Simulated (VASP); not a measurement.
# LaP (F-43m) in VASP: single point with r2SCAN

Aim: the single point of LaP with r2SCAN.

Program: VASP 6.6.1. These are calculated values, not measurements. Logs are shortened: lines on timing, memory, paths and dates and some standing lists are left out, and cuts for length are marked.

### 1 The cell of the first run

The structure is cubic, space group F-43m (No. 216). Conventional cell: a = 6.633 Å, b = 6.633 Å, c = 6.633 Å, α = 90.00°, β = 90.00°, γ = 90.00°. La (site symmetry -43m) has 4 P at 2.87 Å within 3.8 Å. P (site symmetry -43m) has 4 La at 2.87 Å within 3.8 Å.

### 2 Single point, r2SCAN

File POSCAR:

```
LaP
1.0
    0.0000000000      3.3164090130      3.3164090130
    3.3164090130      0.0000000000      3.3164090130
    3.3164090130      3.3164090130      0.0000000000
La P
1 1
Direct
    0.0000000000      0.0000000000      0.0000000000
    0.2500000000      0.2500000000      0.2500000000
```

File INCAR.step1:

```
SYSTEM = LaP
ALGO = Normal
EDIFF = 1E-5
ENCUT = 550
GGA = PE
GGA_COMPAT = .FALSE.
ISMEAR = 0
LASPH = .TRUE.
LCHARG = .FALSE.
LMAXMIX = 6
LREAL = .FALSE.
LWAVE = .TRUE.
NBANDS = 15
NELM = 200
PREC = Accurate
SIGMA = 0.01
```

File INCAR.step2:

```
SYSTEM = LaP
ALGO = Normal
EDIFF = 1E-6
ENCUT = 550
GGA_COMPAT = .FALSE.
ISIF = 2
ISMEAR = 0
ISTART = 1
LASPH = .TRUE.
LCHARG = .FALSE.
LMAXMIX = 6
LMIXTAU = .TRUE.
LREAL = .FALSE.
LWAVE = .FALSE.
METAGGA = R2SCAN
NBANDS = 15
NELM = 200
PREC = Accurate
SIGMA = 0.01
```

File KPOINTS:

```
k-points
0
G
  6 6 6
  0 0 0
```

Potentials or basis: VASP PAW PBE potentials, release 64 (La, P).

The run is started by

```console
cat potpaw_PBE.64/La/POTCAR potpaw_PBE.64/P/POTCAR > POTCAR
cp INCAR.step1 INCAR
mpirun -np 1 vasp_std > vasp.out
cp INCAR.step2 INCAR
mpirun -np 1 vasp_std > vasp.out
```

OUTCAR:

```text
SYSTEM = LaP
   EDIFF = 1E-6
   ENCUT = 550
   ISIF = 2
   ISMEAR = 0
   ISTART = 1
   LASPH = .TRUE.
   LREAL = .FALSE.
   METAGGA = R2SCAN
   NELM = 200
   PREC = Accurate

 ion  position               nearest neighbor table
   1  0.000  0.000  0.000-   2 2.87   2 2.87   2 2.87   2 2.87
   2  0.250  0.250  0.250-   1 2.87   1 2.87   1 2.87   1 2.87

  LATTYP: Found a face centered cubic cell.
 ALAT       =     6.6328180260

  Lattice vectors:

 A1 = (   0.0000000000,   3.3164090130,   3.3164090130)
 A2 = (   3.3164090130,   0.0000000000,   3.3164090130)
 A3 = (   3.3164090130,   3.3164090130,   0.0000000000)

Analysis of symmetry for initial positions (statically):
=====================================================================
 Subroutine PRICEL returns:
 Original cell was already a primitive cell.

 Routine SETGRP: Setting up the symmetry group for a
 face centered cubic supercell.

 Subroutine GETGRP returns: Found 24 space group operations
 (whereof 24 operations were pure point group operations)
 out of a pool of 48 trial point group operations.

The static configuration has the point symmetry T_d .

Analysis of symmetry for dynamics (positions and initial velocities):
=====================================================================
 Subroutine PRICEL returns:
 Original cell was already a primitive cell.

 Routine SETGRP: Setting up the symmetry group for a
 face centered cubic supercell.

 Subroutine GETGRP returns: Found 24 space group operations
 (whereof 24 operations were pure point group operations)
 out of a pool of 48 trial point group operations.

The dynamic configuration has the point symmetry T_d .

 Subroutine INISYM returns: Found 24 space group operations
 (whereof 24 operations are pure point group operations),
 and found     1 'primitive' translations

----------------------------------------------------------------------------------------

                                     Primitive cell

  volume of cell :      72.9515

  direct lattice vectors                    reciprocal lattice vectors
     0.000000000  3.316409013  3.316409013    -0.150765481  0.150765481  0.150765481
     3.316409013  0.000000000  3.316409013     0.150765481 -0.150765481  0.150765481
     3.316409013  3.316409013  0.000000000     0.150765481  0.150765481 -0.150765481

  length of vectors
     4.690110605  4.690110605  4.690110605     0.261133473  0.261133473  0.261133473

  position of ions in fractional coordinates (direct lattice)
     0.000000000  0.000000000  0.000000000
     0.250000000  0.250000000  0.250000000

  ion indices of the primitive-cell ions
   primitive index   ion index
                 1           1
                 2           2

----------------------------------------------------------------------------------------

 KPOINTS: k-points

Automatic generation of k-mesh.
 Grid dimensions read from file:
 generate k-points for:    6    6    6

 Generating k-lattice:

  Cartesian coordinates                     Fractional coordinates (reciprocal lattice)
    -0.025127580  0.025127580  0.025127580     0.166666667  0.000000000  0.000000000
     0.025127580 -0.025127580  0.025127580     0.000000000  0.166666667  0.000000000
     0.025127580  0.025127580 -0.025127580     0.000000000  0.000000000  0.166666667

  Length of vectors
     0.043522246  0.043522246  0.043522246

  Shift w.r.t. Gamma in fractional coordinates (k-lattice)
     0.000000000  0.000000000  0.000000000

 Subroutine IBZKPT returns following result:
 ===========================================

 Found     16 irreducible k-points:

 Following reciprocal coordinates:
            Coordinates               Weight
  0.000000  0.000000  0.000000      1.000000
  0.166667  0.000000  0.000000      8.000000
  0.333333  0.000000  0.000000      8.000000
  0.500000  0.000000  0.000000      4.000000
  0.166667  0.166667  0.000000      6.000000
  0.333333  0.166667  0.000000     24.000000
[... 8 lines left out ...]
 -0.333333  0.333333  0.166667     24.000000
 -0.333333  0.500000  0.166667     12.000000
   k-points           NKPTS =     16   k-points in BZ     NKDIM =     16   number of bands    NBANDS=     15
   number of dos      NEDOS =    301   number of ions     NIONS =      2
   total plane-waves  NPLWV =  46656
   dimension x,y,z NGX =    36 NGY =   36 NGZ =   36
   dimension x,y,z NGXF=    72 NGYF=   72 NGZF=   72
   ions per type =               1   1
   NGX,Y,Z   is equivalent  to a cutoff of  12.76, 12.76, 12.76 a.u.
   NGXF,Y,Z  is equivalent  to a cutoff of  25.52, 25.52, 25.52 a.u.
 SYSTEM =  LaP
   PREC   = accura    normal or accurate (medium, high low for compatibility)
   ISTART =      1    job   : 0-new  1-cont  2-samecut
   ICHARG =      0    charge: 1-file 2-atom 10-const
   ISPIN  =      1    spin polarized calculation?
   LNONCOLLINEAR =      F non collinear calculations
   LSORBIT =      F    spin-orbit coupling
   LASPH  =      T    aspherical Exc in radial PAW
   ENCUT  =  550.0 eV  40.42 Ry    6.36 a.u.   8.97  8.97  8.97*2*pi/ulx,y,z
   NELM   =    200;   NELMIN=  2; NELMDL=  0     # of ELM steps
   EDIFF  = 0.1E-05   stopping-criterion for ELM
   LREAL  =      F    real-space projection
   EDIFFG = 0.1E-04   stopping-criterion for IOM
   NSW    =      0    number of steps for IOM
   IBRION =     -1    ionic relax: 0-MD 1-quasi-New 2-CG
   NFREE  =      0    steps in history (QN), initial steepest desc. (CG)
   ISIF   =      2    stress and relaxation
   ISYM   =      2    0-nonsym 1-usesym 2-fastsym
   POTIM  = 0.5000    time-step for ionic-motion
   TEBEG  =    0.0;   TEEND  =   0.0 temperature during run
   PSTRESS=    0.0 pullay stress
   NELECT =      16.0000    total number of electrons
   NUPDOWN=      -1.0000    fix difference up-down
   EMIN   =  10.00;   EMAX   =-10.00  energy-range for DOS
   EFERMI =   0.00;   METHOD = LEGACY
   ISMEAR =     0;   SIGMA  =   0.01  broadening in eV -4-tet -1-fermi 0-gaus
   EFERMI_NEDOS =   21; number of points for ismear=-14 and -15
   IALGO  =     38    algorithm
   IMIX   =      4    mixing-type and parameters
     AMIX     =   0.40;   BMIX     =  1.00
     AMIX_MAG =   1.60;   BMIX_MAG =  1.00
  volume/ion in A,a.u.               =      36.48       246.15
  Fermi-wavevector in a.u.,A,eV,Ry     =   0.987272  1.865673 13.261675  0.974706
  Thomas-Fermi vector in A             =   2.118714
   LORBIT       =      0    0 simple, 1 ext, 2 COOP (PROOUT), +10 PAW based schemes
   METAGGA = R2SCAN    functional components
   LHFCALC =     F    Hartree Fock is set to
   AEXX    =    0.0000 exact exchange contribution
   IVDW    =     0    specifies the selected vdW correction
   LEPSILON=     F    determine dielectric tensor
   LRPA    =     F    only Hartree local field effects (RPA)
 non-spin polarized calculation
 Gauss-broadening in eV      SIGMA  =   0.01
  energy-cutoff  :      550.00
  volume of cell :       72.95
 maximum number of plane-waves:      2158
   NGX = 17   NGY = 17   NGZ = 17

 number of electron      16.0000001 magnetization

 Free energy of the ion-electron system (eV)
  ---------------------------------------------------
  ext. energy  EPLUGINS =         0.00000000
  ---------------------------------------------------
  free energy    TOTEN  =       -41.39130499 eV

  energy without entropy =      -41.39130499  energy(sigma->0) =      -41.39130499

 E-fermi :   3.6410     XC(G=0):  -8.6465

 val. band max:        3.5960870342   @ k =  -0.3333   0.5000   0.1667
 cond. band min:       5.3638599435   @ k =  -0.3333   0.5000   0.1667
 fundamental gap:      1.7677729093
 Fermi energy:         3.6410163886

 k-point     1 :       0.0000    0.0000    0.0000
  band No.  band energies     occupation
      1     -29.2807      2.00000
      2     -12.5012      2.00000
      3     -12.5012      2.00000
      4     -12.5012      2.00000
      5      -5.1394      2.00000
      6       2.3375      2.00000
      7       2.3375      2.00000
      8       2.3375      2.00000
      9       5.7648      0.00000
     10       6.9631      0.00000
     11       6.9631      0.00000
     12       6.9631      0.00000
     13       7.0224      0.00000
     14       7.0225      0.00000
     15       7.1818      0.00000

 k-point     2 :       0.1667    0.0000    0.0000
  band No.  band energies     occupation
      1     -29.2767      2.00000
      2     -12.5863      2.00000
      3     -12.5110      2.00000
      4     -12.5110      2.00000
      5      -4.9817      2.00000
      6       2.2123      2.00000
      7       2.4541      2.00000
      8       2.4541      2.00000
      9       6.1856      0.00000
     10       6.6944      0.00000
     11       6.6944      0.00000
     12       6.9382      0.00000
     13       7.0897      0.00000
     14       7.0897      0.00000
     15       7.1836      0.00000

 k-point     3 :       0.3333    0.0000    0.0000
  band No.  band energies     occupation
      1     -29.2685      2.00000
      2     -12.7477      2.00000
      3     -12.5305      2.00000
      4     -12.5305      2.00000
      5      -4.6944      2.00000
      6       2.2874      2.00000
      7       2.6639      2.00000
      8       2.6639      2.00000
      9       6.4973      0.00000
     10       6.6509      0.00000
     11       6.6509      0.00000
     12       6.8910      0.00000
     13       7.1036      0.00000
     14       7.1036      0.00000
     15       7.1872      0.00000

 k-point     4 :       0.5000    0.0000    0.0000
  band No.  band energies     occupation
      1     -29.2644      2.00000
      2     -12.8245      2.00000
      3     -12.5401      2.00000
      4     -12.5401      2.00000
      5      -4.5664      2.00000
      6       2.5059      2.00000
      7       2.7513      2.00000
      8       2.7513      2.00000
      9       6.4764      0.00000
     10       6.7678      0.00000
     11       6.7721      0.00000
     12       6.7721      0.00000
     13       7.1107      0.00000
     14       7.1107      0.00000
     15       7.1890      0.00000
[... 163 lines left out ...]
 k-point    14 :       0.5000    0.3333    0.1667
  band No.  band energies     occupation
      1     -29.2631      2.00000
      2     -12.7712      2.00000
      3     -12.6080      2.00000
      4     -12.5621      2.00000
      5      -4.4952      2.00000
      6       2.1337      2.00000
      7       2.8437      2.00000
      8       3.1641      2.00000
      9       5.8239      0.00000
     10       6.5425      0.00000
     11       6.8753      0.00000
     12       6.9632      0.00000
     13       7.0654      0.00000
     14       7.1380      0.00000
     15       7.2311      0.00000

 k-point    15 :      -0.3333    0.3333    0.1667
  band No.  band energies     occupation
      1     -29.2604      2.00000
      2     -12.7944      2.00000
      3     -12.6357      2.00000
      4     -12.5763      2.00000
      5      -4.4044      2.00000
      6       2.5210      2.00000
      7       2.6022      2.00000
      8       3.3585      2.00000
      9       5.5604      0.00000
     10       6.5750      0.00000
     11       6.8392      0.00000
     12       6.9504      0.00000
     13       7.0608      0.00000
     14       7.1365      0.00000
     15       7.2307      0.00000

 k-point    16 :      -0.3333    0.5000    0.1667
  band No.  band energies     occupation
      1     -29.2591      2.00000
      2     -12.8089      2.00000
      3     -12.6302      2.00000
      4     -12.5985      2.00000
      5      -4.3583      2.00000
      6       2.1036      2.00000
      7       3.0544      2.00000
      8       3.5961      2.00000
      9       5.3639      0.00000
     10       6.5479      0.00000
     11       6.8526      0.00000
     12       6.9566      0.00000
     13       7.0351      0.00000
     14       7.1576      0.00000
     15       7.2381      0.00000

------------------------ aborting loop because EDIFF is reached ----------------------------------------

  FORCE on cell =-STRESS in cart. coord.  units (eV):
  Direction    XX          YY          ZZ          XY          YZ          ZX
  --------------------------------------------------------------------------------------
  -------------------------------------------------------------------------------------
  Total       -0.0521566     -0.0521566     -0.0521566      0.0000000      0.0000000     -0.0000000
  in kB       -1.1454757     -1.1454757     -1.1454757      0.0000000      0.0000000     -0.0000000
  external PRESSURE =      -1.1454757 kB  Pullay stress =       0.0000000 kB

 VOLUME and BASIS-vectors are now :
 -----------------------------------------------------------------------------
  energy-cutoff  :      550.00
  volume of cell :       72.95
      direct lattice vectors                 reciprocal lattice vectors
     0.000000000  3.316409013  3.316409013    -0.150765481  0.150765481  0.150765481
     3.316409013  0.000000000  3.316409013     0.150765481 -0.150765481  0.150765481
     3.316409013  3.316409013  0.000000000     0.150765481  0.150765481 -0.150765481

 POSITION                                       TOTAL-FORCE (eV/Angst)
 -----------------------------------------------------------------------------------
      0.00000      0.00000      0.00000         0.000000      0.000000      0.000000
      1.65820      1.65820      1.65820        -0.000000     -0.000000     -0.000000
 -----------------------------------------------------------------------------------
    total drift:                               -0.000000     -0.000000     -0.000000

  FREE ENERGIE OF THE ION-ELECTRON SYSTEM (eV)
  ---------------------------------------------------
  free  energy   TOTEN  =       -41.3913049930 eV

  energy  without entropy=      -41.3913049930  energy(sigma->0) =      -41.39130499
```

Run time: 92 s. Hardware: 1 thread of Intel Xeon 8481C, shared host; peak memory 0.23 GiB.

Results:

```
Free energy            : -41.3913 eV
Pressure               : -0.1 GPa
Band gap on the k mesh : 1.77 eV
```

Caveat: the structure was generated, so it needn't be the stable form of LaP; the PAW data sets were made with another functional, which shifts forces and pressure a little; spin-orbit coupling is left out, which moves the levels of the heavy elements.
